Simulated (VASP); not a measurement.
# LuSe (I4/mmm) in VASP: notebook

LuSe is run at these levels: PBEsol; tasks: single point.

Program: VASP 6.6.1. These are calculated values, not measurements. Logs are shortened: lines on timing, memory, paths and dates and some standing lists are left out, and cuts for length are marked.

### 1 The cell of the first run

Symmetry: I4/mmm, No. 139, tetragonal system. Conventional cell: a = 3.820 Å, b = 3.820 Å, c = 5.549 Å, α = 90.00°, β = 90.00°, γ = 90.00°. Lu (site symmetry 4/mmm) has 6 Se at 2.70 to 2.77 Å within 3.6 Å. Se (site symmetry 4/mmm) has 6 Lu at 2.70 to 2.77 Å within 3.6 Å.

### 2 Single point, PBEsol (20.25 Å³/atom)

File INCAR:

```
  PREC = Accurate
  ENCUT = 520
  EDIFF = 1E-6
  ISMEAR = 0
  SIGMA = 0.15
  LREAL = False
  LASPH = True
  NELM = 80
  ALGO = Normal
  ISIF = 2
  LWAVE = False
  LCHARG = False
  GGA = PS
  NBANDS = 22
```

File KPOINTS:

```
Automatic mesh
0
Gamma
  16 16 16
```

File POSCAR:

```
LuSe
1.0
    0.0000000000      2.7013611594      2.7745680468
    2.7013611594      0.0000000000      2.7745680468
    2.7013611594      2.7013611594      0.0000000000
Lu Se
1 1
Direct
    0.5000000000      0.5000000000      0.5000000000
    0.0000000000      0.0000000000      0.0000000000
```

Potentials or basis: VASP PAW PBE potentials, release 64 (Lu, Se).

The run is started by

```console
$ cat potpaw_PBE.64/Lu/POTCAR potpaw_PBE.64/Se/POTCAR > POTCAR
$ mpirun -np 1 vasp_std > vasp.out
```

OUTCAR:

```text
PREC = Accurate
   ENCUT = 520
   EDIFF = 1E-6
   ISMEAR = 0
   LREAL = False
   LASPH = True
   NELM = 80
   ISIF = 2
   GGA = PS

 ion  position               nearest neighbor table
   1  0.500  0.500  0.500-   2 2.70   2 2.70   2 2.70   2 2.70   2 2.77   2 2.77
   2  0.000  0.000  0.000-   1 2.70   1 2.70   1 2.70   1 2.70   1 2.77   1 2.77

  LATTYP: Found a body centered tetragonal cell.
 ALAT       =     3.8203015885
 C/A-ratio  =     1.4525387499

  Lattice vectors:

 A1 = (  -2.7013611594,   0.0000000000,   2.7745680468)
 A2 = (   2.7013611594,   0.0000000000,   2.7745680468)
 A3 = (   0.0000000000,   2.7013611594,  -2.7745680468)

Analysis of symmetry for initial positions (statically):
=====================================================================
 Subroutine PRICEL returns:
 Original cell was already a primitive cell.

 Routine SETGRP: Setting up the symmetry group for a
 body centered tetragonal supercell.

 Subroutine GETGRP returns: Found 16 space group operations
 (whereof 16 operations were pure point group operations)
 out of a pool of 16 trial point group operations.

The static configuration has the point symmetry D_4h.

Analysis of symmetry for dynamics (positions and initial velocities):
=====================================================================
 Subroutine PRICEL returns:
 Original cell was already a primitive cell.

 Routine SETGRP: Setting up the symmetry group for a
 body centered tetragonal supercell.

 Subroutine GETGRP returns: Found 16 space group operations
 (whereof 16 operations were pure point group operations)
 out of a pool of 16 trial point group operations.

The dynamic configuration has the point symmetry D_4h.

 Subroutine INISYM returns: Found 16 space group operations
 (whereof 16 operations are pure point group operations),
 and found     1 'primitive' translations

----------------------------------------------------------------------------------------

                                     Primitive cell

  volume of cell :      40.4940

  direct lattice vectors                    reciprocal lattice vectors
     0.000000000  2.701361159  2.774568047    -0.185091874  0.185091874  0.180208231
     2.701361159  0.000000000  2.774568047     0.185091874 -0.185091874  0.180208231
     2.701361159  2.701361159  0.000000000     0.185091874  0.185091874 -0.180208231

  length of vectors
     3.872412679  3.872412679  3.820301588     0.317793975  0.317793975  0.317793975

  position of ions in fractional coordinates (direct lattice)
     0.500000000  0.500000000  0.500000000
     0.000000000  0.000000000  0.000000000

  ion indices of the primitive-cell ions
   primitive index   ion index
                 1           1
                 2           2

----------------------------------------------------------------------------------------

 KPOINTS: Automatic mesh

Automatic generation of k-mesh.
 Grid dimensions read from file:
 generate k-points for:   16   16   16

 Generating k-lattice:

  Cartesian coordinates                     Fractional coordinates (reciprocal lattice)
    -0.011568242  0.011568242  0.011263014     0.062500000  0.000000000  0.000000000
     0.011568242 -0.011568242  0.011263014     0.000000000  0.062500000  0.000000000
     0.011568242  0.011568242 -0.011263014     0.000000000  0.000000000  0.062500000

  Length of vectors
     0.019862123  0.019862123  0.019862123

  Shift w.r.t. Gamma in fractional coordinates (k-lattice)
     0.000000000  0.000000000  0.000000000

 Subroutine IBZKPT returns following result:
 ===========================================

 Found    349 irreducible k-points:

 Following reciprocal coordinates:
            Coordinates               Weight
  0.000000  0.000000  0.000000      1.000000
  0.062500 -0.000000  0.000000      8.000000
  0.125000 -0.000000  0.000000      8.000000
  0.187500 -0.000000  0.000000      8.000000
  0.250000 -0.000000  0.000000      8.000000
  0.312500 -0.000000  0.000000      8.000000
[... 16 lines left out ...]
 -0.125000  0.062500  0.000000      8.000000
 -0.062500  0.062500  0.000000      4.000000
 [... further k-points ...]
   k-points           NKPTS =    349   k-points in BZ     NKDIM =    349   number of bands    NBANDS=     22
   number of dos      NEDOS =    301   number of ions     NIONS =      2
   total plane-waves  NPLWV =  25200
   dimension x,y,z NGX =    30 NGY =   30 NGZ =   28
   dimension x,y,z NGXF=    60 NGYF=   60 NGZF=   56
   ions per type =               1   1
   NGX,Y,Z   is equivalent  to a cutoff of  12.88, 12.88, 12.18 a.u.
   NGXF,Y,Z  is equivalent  to a cutoff of  25.76, 25.76, 24.37 a.u.
 SYSTEM =  unknown system
   PREC   = accura    normal or accurate (medium, high low for compatibility)
   ISTART =      0    job   : 0-new  1-cont  2-samecut
   ICHARG =      2    charge: 1-file 2-atom 10-const
   ISPIN  =      1    spin polarized calculation?
   LNONCOLLINEAR =      F non collinear calculations
   LSORBIT =      F    spin-orbit coupling
   LASPH  =      T    aspherical Exc in radial PAW
   ENCUT  =  520.0 eV  38.22 Ry    6.18 a.u.   7.20  7.20  7.10*2*pi/ulx,y,z
   NELM   =     80;   NELMIN=  2; NELMDL= -5     # of ELM steps
   EDIFF  = 0.1E-05   stopping-criterion for ELM
   LREAL  =      F    real-space projection
   EDIFFG = 0.1E-04   stopping-criterion for IOM
   NSW    =      0    number of steps for IOM
   IBRION =     -1    ionic relax: 0-MD 1-quasi-New 2-CG
   NFREE  =      0    steps in history (QN), initial steepest desc. (CG)
   ISIF   =      2    stress and relaxation
   ISYM   =      2    0-nonsym 1-usesym 2-fastsym
   POTIM  = 0.5000    time-step for ionic-motion
   TEBEG  =    0.0;   TEEND  =   0.0 temperature during run
   PSTRESS=    0.0 pullay stress
   NELECT =      31.0000    total number of electrons
   NUPDOWN=      -1.0000    fix difference up-down
   EMIN   =  10.00;   EMAX   =-10.00  energy-range for DOS
   EFERMI =   0.00;   METHOD = LEGACY
   ISMEAR =     0;   SIGMA  =   0.15  broadening in eV -4-tet -1-fermi 0-gaus
   EFERMI_NEDOS =   21; number of points for ismear=-14 and -15
   IALGO  =     38    algorithm
   IMIX   =      4    mixing-type and parameters
     AMIX     =   0.40;   BMIX     =  1.00
     AMIX_MAG =   1.60;   BMIX_MAG =  1.00
  volume/ion in A,a.u.               =      20.25       136.63
  Fermi-wavevector in a.u.,A,eV,Ry     =   1.497609  2.830071 30.515600  2.242833
  Thomas-Fermi vector in A             =   2.609475
   LORBIT       =      0    0 simple, 1 ext, 2 COOP (PROOUT), +10 PAW based schemes
   GGA     = PS    functional components
   LHFCALC =     F    Hartree Fock is set to
   AEXX    =    0.0000 exact exchange contribution
   IVDW    =     0    specifies the selected vdW correction
   LEPSILON=     F    determine dielectric tensor
   LRPA    =     F    only Hartree local field effects (RPA)
 non-spin polarized calculation
 Gauss-broadening in eV      SIGMA  =   0.15
  energy-cutoff  :      520.00
  volume of cell :       40.49
 maximum number of plane-waves:      1104
 NGX is ok and might be reduce to    30
   NGX = 15   NGY = 15   NGZ = 15

 number of electron      31.0000000 magnetization

 Free energy of the ion-electron system (eV)
  ---------------------------------------------------
  ext. energy  EPLUGINS =         0.00000000
  ---------------------------------------------------
  free energy    TOTEN  =       -11.97264857 eV

  energy without entropy =      -11.96260078  energy(sigma->0) =      -11.96762468

 E-fermi :   6.2033     XC(G=0): -11.5956

 val. band max:        6.2013280999   @ k =  -0.3750   0.0000   0.3125
 cond. band min:       6.2126500184   @ k =   0.1250  -0.0000   0.0000
 fundamental gap:      0.0113219185
 Fermi energy:         6.2033170402

 k-point     1 :       0.0000    0.0000    0.0000
  band No.  band energies     occupation
      1     -50.9354      2.00000
      2     -21.6209      2.00000
      3     -21.6209      2.00000
      4     -21.6179      2.00000
      5      -9.9458      2.00000
      6       0.0921      2.00000
[... 14 lines left out ...]
     21       7.2397      0.00000
     22      12.8141      0.00000

 k-point     2 :       0.0625   -0.0000    0.0000
  band No.  band energies     occupation
      1     -50.9351      2.00000
      2     -21.6307      2.00000
      3     -21.6213      2.00000
      4     -21.6195      2.00000
      5      -9.8966      2.00000
      6       0.0813      2.00000
[... 14 lines left out ...]
     21       7.5459      0.00000
     22      13.0166      0.00000

 k-point     3 :       0.1250   -0.0000    0.0000
  band No.  band energies     occupation
      1     -50.9343      2.00000
      2     -21.6604      2.00000
      3     -21.6227      2.00000
      4     -21.6223      2.00000
      5      -9.7538      2.00000
      6       0.0405      2.00000
[... 14 lines left out ...]
     21       8.3540      0.00000
     22      13.5793      0.00000

 k-point     4 :       0.1875   -0.0000    0.0000
  band No.  band energies     occupation
      1     -50.9331      2.00000
      2     -21.7044      2.00000
      3     -21.6263      2.00000
      4     -21.6247      2.00000
      5      -9.5311      2.00000
      6      -0.0623      2.00000
[... 14 lines left out ...]
     21       9.3772      0.00000
     22      14.2807      0.00000

 k-point     5 :       0.2500   -0.0000    0.0000
  band No.  band energies     occupation
      1     -50.9317      2.00000
      2     -21.7555      2.00000
      3     -21.6309      2.00000
      4     -21.6271      2.00000
      5      -9.2521      2.00000
      6      -0.3330      2.00000
[... 14 lines left out ...]
     21      10.3327      0.00000
     22      14.2661      0.00000

 k-point     6 :       0.3125   -0.0000    0.0000
  band No.  band energies     occupation
      1     -50.9302      2.00000
      2     -21.8057      2.00000
      3     -21.6356      2.00000
      4     -21.6295      2.00000
      5      -8.9503      2.00000
      6      -0.8374      2.00000
[... 14 lines left out ...]
     21      10.8525      0.00000
     22      13.9835      0.00000

 k-point     7 :       0.3750   -0.0000    0.0000
  band No.  band energies     occupation
      1     -50.9290      2.00000
      2     -21.8475      2.00000
      3     -21.6395      2.00000
      4     -21.6315      2.00000
      5      -8.6711      2.00000
      6      -1.3630      2.00000
[... 324 lines left out ...]
      6      -1.0353      2.00000
[... 14 lines left out ...]
     21      11.8683      0.00000
     22      14.2580      0.00000

 k-point    21 :      -0.2500    0.0625    0.0000
  band No.  band energies     occupation
      1     -50.9309      2.00000
      2     -21.7765      2.00000
      3     -21.6417      2.00000
      4     -21.6239      2.00000
      5      -9.1125      2.00000
      6      -0.5193      2.00000
[... 14 lines left out ...]
     21      10.9209      0.00000
     22      14.2591      0.00000

 k-point    22 :      -0.1875    0.0625    0.0000
  band No.  band energies     occupation
      1     -50.9324      2.00000
      2     -21.7272      2.00000
      3     -21.6360      2.00000
      4     -21.6215      2.00000
      5      -9.3964      2.00000
      6      -0.1556      2.00000
[... 14 lines left out ...]
     21      10.2390      0.00000
     22      14.5294      0.00000

 k-point    23 :      -0.1250    0.0625    0.0000
  band No.  band energies     occupation
      1     -50.9337      2.00000
      2     -21.6818      2.00000
      3     -21.6298      2.00000
      4     -21.6202      2.00000
      5      -9.6381      2.00000
      6      -0.0014      2.00000
[... 14 lines left out ...]
     21       9.2403      0.00000
     22      13.9907      0.00000

 k-point    24 :      -0.0625    0.0625    0.0000
  band No.  band energies     occupation
      1     -50.9346      2.00000
      2     -21.6480      2.00000
      3     -21.6237      2.00000
      4     -21.6201      2.00000
      5      -9.8107      2.00000
      6       0.0591      2.00000
[... 14 lines left out ...]
     21       8.2638      0.00000
     22      13.3537      0.00000

 [... further k-points ...]
[... 5 lines left out ...]
  --------------------------------------------------------------------------------------
  -------------------------------------------------------------------------------------
  Total        2.2493248      2.2493248      0.4249430      0.0000000      0.0000000      0.0000000
  in kB       88.9963239     88.9963239     16.8132084      0.0000000      0.0000000      0.0000000
  external PRESSURE =      64.9352854 kB  Pullay stress =       0.0000000 kB

 VOLUME and BASIS-vectors are now :
 -----------------------------------------------------------------------------
  energy-cutoff  :      520.00
  volume of cell :       40.49
      direct lattice vectors                 reciprocal lattice vectors
     0.000000000  2.701361159  2.774568047    -0.185091874  0.185091874  0.180208231
     2.701361159  0.000000000  2.774568047     0.185091874 -0.185091874  0.180208231
     2.701361159  2.701361159  0.000000000     0.185091874  0.185091874 -0.180208231

 POSITION                                       TOTAL-FORCE (eV/Angst)
 -----------------------------------------------------------------------------------
      2.70136      2.70136      2.77457         0.000000      0.000000      0.000000
      0.00000      0.00000      0.00000         0.000000      0.000000     -0.000000
 -----------------------------------------------------------------------------------
    total drift:                                0.000000     -0.000000      0.000000

  FREE ENERGIE OF THE ION-ELECTRON SYSTEM (eV)
  ---------------------------------------------------
  free  energy   TOTEN  =       -11.9726485670 eV

  energy  without entropy=      -11.9626007848  energy(sigma->0) =      -11.96762468
```

Run time: 2.2 min. Hardware: 1 thread of Intel Xeon 6975P-C (Granite Rapids), shared host; peak memory 0.44 GiB.

What came out:

- Free energy: -11.9726 eV
- Pressure: 6.5 GPa
- Band gap on the k mesh: zero (an odd number of electrons rules out a gap without spin polarisation)

Stress tensor (GPa, compression positive):
```
8.90 0.00 0.00
0.00 8.90 0.00
0.00 0.00 1.68
```

Caveat: the stress differs along the axes, from 2 to 9 GPa; the PAW data sets were made with another functional, which shifts forces and pressure a little; spin-orbit coupling is left out, which moves the levels of the heavy elements; an odd number of electrons without spin polarisation forces a metal; a magnetic or distorted state may lie lower.

### 3 Single point, PBEsol (22.53 Å³/atom)

This run uses another cell than the first one, of 22.53 Å³/atom.

File INCAR:

```
PREC = Accurate
ENCUT = 520
EDIFF = 1E-6
ISMEAR = 0
SIGMA = 0.15
LREAL = F
LASPH = T
NELM = 60
ALGO = Normal
ISIF = 2
LWAVE = F
LCHARG = F
GGA = PS
NBANDS = 22
```

File KPOINTS:

```
regular mesh
0
Gamma
  16 16 16
```

File POSCAR:

```
LuSe
1.0
    0.0000000000      2.8495789288      2.7743500451
    2.8495789288      0.0000000000      2.7743500451
    2.8495789288      2.8495789288      0.0000000000
Lu Se
1 1
Direct
    0.5000000000      0.5000000000      0.5000000000
    0.0000000000      0.0000000000      0.0000000000
```

Potentials or basis: VASP PAW PBE potentials, release 64 (Lu, Se).

The run is started by

```console
$ cat potpaw_PBE.64/Lu/POTCAR potpaw_PBE.64/Se/POTCAR > POTCAR
$ mpirun -np 1 vasp_std > vasp.out
```

Wall time 2.6 min (1 thread of Intel Xeon 6975P-C (Granite Rapids), shared host); peak memory 0.48 GiB.

Results (log left out):

- Free energy: -11.9990 eV
- Pressure: -3.8 GPa
- Band gap on the k mesh: zero (an odd number of electrons rules out a gap without spin polarisation)

Stress tensor (GPa, compression positive):
```
-5.34  0.00  0.00
 0.00 -5.34  0.00
 0.00  0.00 -0.64
```

Levels at points of the mesh, in eV from the Fermi level:
```tsv
k point	band 14	band 15	band 16	band 17	band 18	band 19
(0.00, 0.00, 0.00)	-3.00	-2.94	-0.28	-0.28	-0.12	-0.04
(0.50, 0.00, 0.00)	-5.08	-5.08	1.48	2.45	2.56	2.65
(0.50, 0.50, 0.00)	-4.15	-4.15	-2.30	0.86	1.95	3.58
(0.50, 0.00, 0.50)	-4.03	-4.01	-2.29	0.91	1.87	3.52
```

Caveat: the cell stands under tension; the PAW data sets were made with another functional, which shifts forces and pressure a little; spin-orbit coupling is left out, which moves the levels of the heavy elements; an odd number of electrons without spin polarisation forces a metal; a magnetic or distorted state may lie lower.

(Part 1 of 2 ends here.)
